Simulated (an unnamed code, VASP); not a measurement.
**Cross-check of InAsF2 (honeycomb InAs sheet capped with F on both sides) between VASP and the unnamed code**

Wanted: the spread between two codes on one cell, functional and k mesh. Of the first pair: The structure shown is the start of the unnamed-code relaxation below; VASP solves that cell, so the two are compared at the walk's first step.

Method: plane waves, with VASP 6.6.1 beside it; PBE, in the unnamed code.

### Step 1. The starting structure

The cell holds 4 atoms: 1 In, 1 As and 2 F. Its edges and angles: a = 4.620 Å, b = 4.620 Å, c = 17.350 Å, α = 90.0°, β = 90.0°, γ = 120.0°. As first built, before any earlier steps moved the atoms or strained the cell (in the runner's words): own sheet built from covalent radii; start for a relaxation. Vacuum lies along c.

Coordinates:

```cif
data_structure
_symmetry_space_group_name_H-M 'P 1'
_symmetry_Int_Tables_number 1
_cell_length_a 4.6196
_cell_length_b 4.6196
_cell_length_c 17.3500
_cell_angle_alpha 90.000
_cell_angle_beta 90.000
_cell_angle_gamma 120.000
_cell_volume 320.65
loop_
_atom_site_label
_atom_site_type_symbol
_atom_site_fract_x
_atom_site_fract_y
_atom_site_fract_z
_atom_site_occupancy
In1 In 0.33333 0.66667 0.51398 1
As2 As 0.66667 0.33333 0.47939 1
F3 F 0.33333 0.66667 0.62867 1
F4 F 0.66667 0.33333 0.37795 1
```

### Step 2. The unnamed code: relaxation, PBE

The unnamed code runs on its default PAW (the set named soft_2) files.

The two programs are compared at the cell with which this relaxation starts, whose forces are those of its first step.

The input, input.yaml:

```yaml
crystal:
  lattice:
    - [4.619559, 0.0, 0.0]
    - [-2.309779, 4.000655, 0.0]
    - [0.0, 0.0, 17.35]
  atoms:
    - { symbol: In, position: [0.33333333, 0.66666667, 0.51397695] }
    - { symbol: As, position: [0.66666667, 0.33333333, 0.47939481] }
    - { symbol: F, position: [0.33333333, 0.66666667, 0.62867435] }
    - { symbol: F, position: [0.66666667, 0.33333333, 0.37795389] }
kpoints:
  mp_grid: { grid: [4, 4, 1] }
scf:
  occupations: { method: fermi_dirac, width: 0.05 }
  max_iter: 100
hamiltonian:
  xc: pbe
relax:
  adjacent_minimum: "off"
  f_tol: 0.05
  max_steps: 40
  cell: { fix: [c, alpha, beta] }
```

On the command line:

```console
dft run input.yaml --threads 4 --pin off --max-ram 10240MiB --backend cpu --events-out ev --progress --plain --runs-dir out
```

Numbers of over 12 decimals in the logs are rounded to 6 here.

The log of the run:

```text
Engine: dft, aarch64-unknown-linux-gnu
Pseudopotentials: kind: paw
Pseudopotential: In, paw, valence charge 13, recommended cutoff 420 eV (normal), In.paw
Pseudopotential: As, paw, valence charge 15, recommended cutoff 420 eV (normal), As.paw
Pseudopotential: F, paw, valence charge 7, recommended cutoff 420 eV (normal), F.paw
Functional definition: PBE
  parameter kappa = 0.804
  parameter beta = 0.066725
  exchange = pbe_x(kappa = kappa, mu = beta*pi^2/3)
  correlation = pbe_c(beta = beta)
Crystal: 4 atoms, lattice volume = 320.650 Å³
Basis set: ecut = 420 eV, 6315 PW (Γ), exchange–correlation on 64×64×240 points (8 copies of the dense FFT grid, shifted against one another)
Bands: 26, of which v1, the nominal top of the filled ones, is band 21 counted from 1 (20 counted from 0)
Symmetry: 6 space group operations
Space group: P3m1 (ITA 156), of the structure as read, at distance tolerance 6.8e-5 Å
k-points: 4 of 16 (time reversal used)
Non-local potential: In, projectors of the file, l = 0: 2, l = 1: 2, l = 2: 2, l = 3: 2
Non-local potential: As, projectors of the file, l = 0: 2, l = 1: 2, l = 2: 3, l = 3: 1
Non-local potential: F, projectors of the file, l = 0: 2, l = 1: 2, l = 2: 1
PAW form: soft (Blöchl's): semilocal exchange-correlation on the pseudo side does not see the compensation charge
PAW one-centre angular grid: In, 590 points (default); XC on 64 Gauss nodes
PAW one-centre angular grid: As, 590 points (default); XC on 64 Gauss nodes
PAW one-centre angular grid: F, 110 points (default); XC on 64 Gauss nodes
Initial density: superposition of atomic densities (neutral atoms: chi_scale 0, normalization atom), corrected by the library's trained network
Initial wavefunctions: pseudopotential atomic-orbital guess
Functional: x = pbe(κ = 0.804, μ = 0.219515), c = pbe(β = 0.066725)
SCF iter   1: F=—  HF=-12070.093019 eV  |F-HF|=—  |Δ(HF+E_count)|=         —  Δρ=2.52e-3  dr2=1.78e-2  ethr=1.77e-3  ⟨swp⟩=6.8  Hψ=549  notcnv=0
preconditioner: auto → LDOS  [insulator: Δε(μ)=0.252 eV  Ē_g=13.047 eV  σ=0.050 eV  W_gap=0.84  n_scr=52 (ndim 8)  ℏωp=11.4 eV  f_vac=0.705  D(μ)=0.48/eV (n_scr^D=2)  ε∞_Penn≈1.8  β→1.0]
SCF iter   2: F=—  HF=-12070.093670 eV  |F-HF|=—  |Δ(HF+E_count)|=   6.51e-4  Δρ=1.65e-3  dr2=7.26e-3  ethr=4.25e-5  ⟨swp⟩=2.5  Hψ=202  notcnv=0  defer=3
SCF iter   3: F=—  HF=-12070.092635 eV  |F-HF|=—  |Δ(HF+E_count)|=   1.03e-3  Δρ=9.20e-4  dr2=1.79e-3  ethr=1.73e-5  ⟨swp⟩=2.0  Hψ=177  notcnv=0  defer=3
SCF iter   4: F=—  HF=-12070.092329 eV  |F-HF|=—  |Δ(HF+E_count)|=   3.06e-4  Δρ=1.33e-4  dr2=6.65e-5  ethr=4.25e-6  ⟨swp⟩=2.0  Hψ=165  notcnv=0  defer=3
SCF iter   5: F=—  HF=-12070.092357 eV  |F-HF|=—  |Δ(HF+E_count)|=   2.82e-5  Δρ=4.35e-5  dr2=6.50e-6  ethr=1.58e-7  ⟨swp⟩=2.0  Hψ=158  notcnv=0  defer=3
SCF iter   6: F=—  HF=-12070.092358 eV  |F-HF|=—  |Δ(HF+E_count)|=   1.53e-6  Δρ=9.87e-6  dr2=2.56e-7  ethr=1.55e-8  ⟨swp⟩=2.0  Hψ=150  notcnv=0  defer=3
SCF iter   7: F=-12070.092359 eV  HF=-12070.092359 eV  |F-HF|=1.10e-7  |Δ(HF+E_count)|=   6.20e-7  Δρ=3.20e-6  dr2=2.78e-8  ethr=2.38e-10  ⟨swp⟩=5.0  Hψ=368  notcnv=0
SCF 1 converged in 7 iterations: F = -12070.092359 eV  dr2 = 2.78e-8
  greatest PAW one-centre occupation: 0.999 electrons in one spin orbital (limit 2), on the As atom at site 1 (counted from 0), in its partial waves of l = 2
relax step   1: F+E_penalty+E_count = -12070.09235919 eV  Δ(F+E_penalty+E_count) = +0.000e0 eV  max|allowed force component| = 5.013e-1 eV/Å  Δτ_max = 0.0000 Å  P = +0.024 GPa  Ω = 320.650 Å³  fix = [c, alpha, beta]  reactions: c +0.161 GPa  (7 SCF iters, dr2 threshold 1.00e-7 eV, accepted)
[...]
relax step   2: F+E_penalty+E_count = -12070.09290825 eV  Δ(F+E_penalty+E_count) = -5.491e-4 eV  max|allowed force component| = 3.568e-1 eV/Å  Δτ_max = 0.0605 Å  P = -0.117 GPa  Ω = 318.293 Å³  energy of the carried Pulay correction = +1.243e-3 eV  fix = [c, alpha, beta]  (7 SCF iters, dr2 threshold 4.00e-7 eV, rejected (line search))
[...]
relax step   3: F+E_penalty+E_count = -12070.10211123 eV  Δ(F+E_penalty+E_count) = -9.752e-3 eV  max|allowed force component| = 1.677e-1 eV/Å  Δτ_max = 0.0264 Å  P = +0.036 GPa  Ω = 318.760 Å³  energy of the carried Pulay correction = +9.965e-4 eV  fix = [c, alpha, beta]  reactions: c +0.193 GPa  (10 SCF iters, accepted)
[...]
relax step   4: F+E_penalty+E_count = -12070.10287362 eV  Δ(F+E_penalty+E_count) = -7.624e-4 eV  max|allowed force component| = 4.328e-2 eV/Å  Δτ_max = 0.0057 Å  P = -0.021 GPa  Ω = 318.541 Å³  energy of the carried Pulay correction = +1.113e-3 eV  fix = [c, alpha, beta]  reactions: c -0.011 GPa  (4 SCF iters, dr2 threshold 4.00e-7 eV, accepted)
[...]
relax step   5: F+E_penalty+E_count = -12070.10169353 eV  Δ(F+E_penalty+E_count) = +1.180e-3 eV  max|allowed force component| = 4.347e-2 eV/Å  Δτ_max = 0.0000 Å  P = -0.028 GPa  Ω = 318.541 Å³  fix = [c, alpha, beta]  reactions: c -0.031 GPa  stress off target by 2.65e-2 GPa on what of the cell is left free  SCF on the basis re-selected at this cell (its energy is not comparable with the rows above)  (7 SCF iters)
basis re-selected at this cell: Δ(F+E_penalty+E_count) = +1.180e-3 eV, ΔP = -0.007 GPa vs the last step (what re-selecting the basis moved, of the pressure what is left beyond the Pulay correction that the steps carried, after the strain that the cell walked since its last selection, with what the two solves' SCF thresholds leave and, on support functions, any second-order correction that the steps lacked; it is no m [...]
SCF converged after 7 iterations
Free energy (F): -12070.101694 eV
Harris-Foulkes:  -12070.101694 eV  (|F-HF|=3.64e-12)
Internal energy: -12070.098335 eV  (E = F + TS)
E sigma→0 (E₀):  -12070.100014 eV
Entropy (-TS):   -0.003359 eV (-0.840 meV/atom)
Fermi energy:    -4.107812 eV
--- Per-component energies (eV) ---
  E_band       = -829.878971
  E_kinetic    = 754.863846
  E_local      = -18781.695842  (includes V_loc(G=0)·N_el)
  E_nonlocal   = -155.012147
  E_hartree    = 8968.390991
  E_xc         = -451.035512
  E_vxc        = -378.951833  (∫ρ·V_xc dr)
  E_paw        = -6392.570921  (= ΣΔE_a)
  E_vpaw       = -205.869053  (= ΣTr[D̂ρ^β])
  E_aug_tail   = 0.004104  (compensation charges beyond the density's cutoff)
  E_ewald      = 3986.957146
  E_smearing   = -0.003359  (= −TS)
  E_closure    = 0.000000  (closes the sum)
  Σ components = -12070.101694   (vs F -12070.101694, Δ=0.00e0)
--- Forces (eV/Å), atoms counted from 1 ---
  atom   1  In    -0.00000000     0.00000000    -0.00902626
  atom   2  As     0.00000000     0.00000000    -0.04346378
  atom   3  F     -0.00000000    -0.00000000     0.01189297
  atom   4  F      0.00000000     0.00000000     0.04062809
  max |Σ_I F_I| component: 3.10e-5 eV/Å
--- Stress (GPa, compression-positive) ---
       -0.026494       0.000000       0.000000
        0.000000      -0.026494       0.000000
        0.000000       0.000000      -0.030944
  P = ⅓ Tr σ = -0.0280 GPa (-0.280 kbar)
--- Relaxed structure (4 steps of the walk, 3 accepted, 1 SCFs on fresh bases) ---
  F+E_penalty+E_count = -12070.10169353 eV   max|allowed force component| = 4.347e-2 eV/Å   (the final SCF, on the basis selected at the relaxed cell)
  cell:  # Å, volume = 318.5405 Å³
    - [4.604339, -2.877240498206615e-7, 0]
    - [-2.302169, 3.987475, 0]
    - [0, 0, 17.35]
  atoms:
    - { symbol: In, position: [0.333333, 0.666667, 0.515369] }
    - { symbol: As, position: [0.666667, 0.333333, 0.479148] }
    - { symbol: F, position: [0.333333, 0.666667, 0.628984] }
    - { symbol: F, position: [0.666667, 0.333333, 0.376499] }
```

Elapsed: 4.4 s, on 4 threads of Arm Neoverse V2, shared host; peak memory 0.55 GiB.

### Step 3. VASP: single point, PBE, start cell, pair 1

The same cell, functional, mesh and smearing now go to VASP, with its own data sets.

Lines of VASP's logs that name or quote its potential files are left out.

The input, INCAR:

```
SYSTEM = InAsF2
PREC = Accurate
ENCUT = 520
EDIFF = 1E-06
NELM = 120
ISMEAR = -1
SIGMA = 0.05
LREAL = .FALSE.
ALGO = Normal
GGA = PE
NBANDS = 22
LORBIT = 11
LWAVE = .FALSE.
LCHARG = .FALSE.
ISIF = 2
LASPH = .TRUE.
GGA_COMPAT = .FALSE.
EFERMI = MIDGAP
```

The input, POSCAR:

```
InAsF2
1.0
    4.6195590000      0.0000000000      0.0000000000
   -2.3097790000      4.0006550000      0.0000000000
    0.0000000000      0.0000000000     17.3500000000
In As F
1 1 2
Direct
    0.3333332195      0.6666665833      0.5139769452
    0.6666665528      0.3333332500      0.4793948127
    0.3333332195      0.6666665833      0.6286743516
    0.6666665528      0.3333332500      0.3779538905
```

The input, KPOINTS:

```
Automatic mesh
0
Gamma
4 4 1
0 0 0
```

Potentials, in the order of the species: In_d, As and F (PBE family, release 64).

On the command line:

```console
mpirun -np 1 vasp_std
```

The log of the run:

```text
[banner, memory and clock lines left out]
running    1 mpi-ranks, on    1 nodes
 distrk:  each k-point on    1 cores,    1 groups
 distr:  one band on    1 cores,    1 groups

 POSCAR found type information on POSCAR InAsF
 POSCAR found :  3 types and       4 ions
 LDA part: xc-table for (Slater+PW92), standard interpolation
 POSCAR, INCAR and KPOINTS ok, starting setup
 FFT: planning ... GRIDC
 FFT: planning ... GRID_SOFT
 FFT: planning ... GRID
 WAVECAR not read
 entering main loop
       N       E                     dE             d eps       ncg     rms          rms(c)
DAV:   1     0.314231593476E+03    0.31423E+03   -0.12133E+04   184   0.111E+03
DAV:   2     0.324626229161E+02   -0.28177E+03   -0.26503E+03   242   0.290E+02
DAV:   3    -0.163015544785E+02   -0.48764E+02   -0.48145E+02   212   0.143E+02
DAV:   4    -0.180635806548E+02   -0.17620E+01   -0.17581E+01   246   0.370E+01
DAV:   5    -0.181018215176E+02   -0.38241E-01   -0.38238E-01   242   0.322E+00    0.934E+00
DAV:   6    -0.159289510774E+02    0.21729E+01   -0.81598E+00   274   0.305E+01    0.580E+00
DAV:   7    -0.158625804910E+02    0.66371E-01   -0.72829E-01   218   0.550E+00    0.244E+00
DAV:   8    -0.157959862248E+02    0.66594E-01   -0.63307E-02   270   0.230E+00    0.122E+00
DAV:   9    -0.157625139970E+02    0.33472E-01   -0.46519E-02   276   0.237E+00    0.280E-01
DAV:  10    -0.157633122001E+02   -0.79820E-03   -0.12654E-02   224   0.765E-01    0.166E-01
DAV:  11    -0.157643849888E+02   -0.10728E-02   -0.21315E-03   206   0.332E-01    0.939E-02
DAV:  12    -0.157647507487E+02   -0.36576E-03   -0.22318E-03   230   0.431E-01    0.412E-02
DAV:  13    -0.157652423111E+02   -0.49156E-03   -0.10475E-03   214   0.196E-01    0.317E-02
DAV:  14    -0.157653980354E+02   -0.15572E-03   -0.30997E-04   266   0.147E-01    0.164E-02
DAV:  15    -0.157653726878E+02    0.25348E-04   -0.70132E-05   282   0.683E-02    0.159E-02
DAV:  16    -0.157653426345E+02    0.30053E-04   -0.15860E-05   212   0.248E-02    0.517E-03
DAV:  17    -0.157653211522E+02    0.21482E-04   -0.62921E-06   162   0.122E-02    0.527E-03
DAV:  18    -0.157653350339E+02   -0.13882E-04   -0.30927E-06   174   0.120E-02    0.296E-03
DAV:  19    -0.157653482677E+02   -0.13234E-04   -0.78231E-07   162   0.632E-03    0.122E-03
DAV:  20    -0.157653600052E+02   -0.11737E-04   -0.74875E-07   170   0.401E-03    0.875E-04
DAV:  21    -0.157653640773E+02   -0.40721E-05   -0.39779E-07   148   0.298E-03    0.828E-04
DAV:  22    -0.157653653902E+02   -0.13129E-05   -0.13319E-07   136   0.214E-03    0.288E-04
DAV:  23    -0.157653659611E+02   -0.57089E-06   -0.70961E-08   148   0.141E-03
   1 F= -.15765366E+02 E0= -.15762614E+02  d E =-.550385E-02
```

Hardware: 1 MPI rank of Intel Xeon Platinum 8559C (Emerald Rapids), shared host.

From OUTCAR (step 3):

```text
ion  position               nearest neighbor table
   1  0.333  0.667  0.514-   3 1.99   2 2.73   2 2.73   2 2.73
   2  0.667  0.333  0.479-   4 1.76   1 2.73   1 2.73   1 2.73
   3  0.333  0.667  0.629-   1 1.99
   4  0.667  0.333  0.378-   2 1.76

  LATTYP: Found a hexagonal cell.
 ALAT       =     4.6195590000
 C/A-ratio  =     3.7557697607

 Subroutine GETGRP returns: Found  6 space group operations
 (whereof  6 operations were pure point group operations)

The static configuration has the point symmetry C_3v.

 Found      4 irreducible k-points:

   k-points           NKPTS =      4   k-points in BZ     NKDIM =      4   number of bands    NBANDS=     22

   dimension x,y,z NGX =    36 NGY =   36 NGZ =  140
   dimension x,y,z NGXF=    72 NGYF=   72 NGZF=  280

   ENCUT  =  520.0 eV  38.22 Ry    6.18 a.u.   8.59  8.59 32.26*2*pi/ulx,y,z

   NELECT =      32.0000    total number of electrons

 k-points in reciprocal lattice and weights: Automatic mesh
   0.00000000  0.00000000  0.00000000       0.062
   0.25000000  0.00000000  0.00000000       0.375
   0.50000000  0.00000000  0.00000000       0.188
   0.25000000  0.25000000  0.00000000       0.375

 average (electrostatic) potential at core
       1-105.4333       2 -59.8018       3 -82.2004       4 -84.6653

 E-fermi :  -4.9166

 k-point     1 :       0.0000    0.0000    0.0000
  band No.  band energies     occupation
    ...
     12      -7.9738      2.00000
     13      -6.8219      2.00000
     14      -6.8219      2.00000
     15      -5.0489      1.86749
     16      -5.0489      1.86749
     17      -4.8227      0.26528
     18      -2.7782      0.00000
     19      -0.2818      0.00000
     20      -0.2818      0.00000
     21       1.2446      0.00000
    ...

 k-point     2 :       0.2500    0.0000    0.0000
  band No.  band energies     occupation
    ...
     12      -8.4511      2.00000
     13      -6.9721      2.00000
     14      -6.8866      2.00000
     15      -6.5471      2.00000
     16      -5.4525      1.99996
     17      -3.0367      0.00000
     18      -2.3212      0.00000
     19      -0.1331      0.00000
     20       1.1284      0.00000
     21       1.6477      0.00000
    ...

 k-point     3 :       0.5000    0.0000    0.0000
  band No.  band energies     occupation
    ...
     12      -8.9182      2.00000
     13      -7.0997      2.00000
     14      -6.9642      2.00000
     15      -6.7614      2.00000
     16      -5.7340      2.00000
     17      -2.9067      0.00000
     18      -1.7084      0.00000
     19       0.4291      0.00000
     20       1.9163      0.00000
     21       3.0621      0.00000
    ...

  Total       -0.1421958     -0.1421958      0.9311538     -0.0000000      0.0000000      0.0000000
  in kB       -0.7105036     -0.7105034      4.6526557     -0.0000001      0.0000000      0.0000000
  external PRESSURE =       1.0772162 kB  Pullay stress =       0.0000000 kB

  energy-cutoff  :      520.00
  volume of cell :      320.65
      direct lattice vectors                 reciprocal lattice vectors
     4.619559000  0.000000000  0.000000000     0.216470880  0.124979508  0.000000000
    -2.309779000  4.000655000  0.000000000     0.000000000  0.249959069  0.000000000
     0.000000000  0.000000000 17.350000000     0.000000000  0.000000000  0.057636888

 POSITION                                       TOTAL-FORCE (eV/Angst)
 -----------------------------------------------------------------------------------
      0.00000      2.66710      8.91750        -0.000000      0.000000      0.277688
      2.30978      1.33355      8.31750        -0.000000     -0.000000      0.668848
      0.00000      2.66710     10.90750         0.000000      0.000000     -0.180972
      2.30978      1.33355      6.55750        -0.000000     -0.000000     -0.765565
 -----------------------------------------------------------------------------------
    total drift:                                0.001575      0.001575      0.001123

  FREE ENERGIE OF THE ION-ELECTRON SYSTEM (eV)
  ---------------------------------------------------
  free  energy   TOTEN  =       -15.7653659611 eV

  energy  without entropy=      -15.7598621082  energy(sigma->0) =      -15.76261403

 total charge
# of ion       s       p       d       tot
------------------------------------------
    1        0.821   0.636   9.920  11.377
    2        1.241   1.397   0.077   2.715
    3        1.744   4.291   0.000   6.035
    4        1.750   4.315   0.000   6.065
--------------------------------------------------
tot          5.556  10.639   9.997  26.192

[... 1 further part left out ...]
```

### Step 4. Differences

Known differences besides the potentials themselves: the data sets hold 42 valence electrons in the unnamed code (on its default PAW (the set named soft_2) files) and 32 in VASP; the cutoff is 420 eV in the unnamed code and 520 eV in VASP. Total energies have different zeros and are not compared.

Forces (eV/Å; atoms numbered as in POSCAR):

| atom | unnamed code x, y, z | VASP x, y, z |
| --- | --- | --- |
| In1 | 0.000, 0.000, 0.402 | 0.000, 0.000, 0.278 |
| As2 | 0.000, 0.000, 0.413 | 0.000, 0.000, 0.669 |
| F3 | 0.000, 0.000, -0.314 | 0.000, 0.000, -0.181 |
| F4 | 0.000, 0.000, -0.501 | 0.000, 0.000, -0.766 |

The forces differ by 119 meV/Å r.m.s., which is 38.4 % of the r.m.s. force of 0.309 eV/Å (both taken over all components). Where the cell holds vacuum, a pressure given here is an average over it and none of the material.

### Step 5. Other set-ups

Further runs change the set-up of one program: the unnamed code's method, potentials or start, or VASP's data sets, cutoff or form of LDA. The table gives that difference for each run.

| run | r.m.s. force difference (meV/Å) |
| --- | --- |
| as above | 119 |
| VASP with the data sets In_d, As_d and F | 62 |

### Step 6. The unnamed code: relaxation, PBE

This run makes the geometry at which the two programs are then compared.

The structure compared here is the end of the unnamed-code relaxation.

This is the run of step 2 again, met here at its other cell.

(Continued in part 2 of 2.)

[Lines on the potential files, build, host, timing and source positions are cut from VASP's logs without a mark.]

[Logs are printed without paths, hosts, clocks, repeated set-up lines and the standing remarks that a program may print on its own settings, such as how far it seeks lower states.]

[Hosts, paths, dates, database ids (printed as entryN), source tags and the programs' standing remarks are cut or masked in the printed files.]

[VASP runs that did not converge can be left out without a line of their own.]
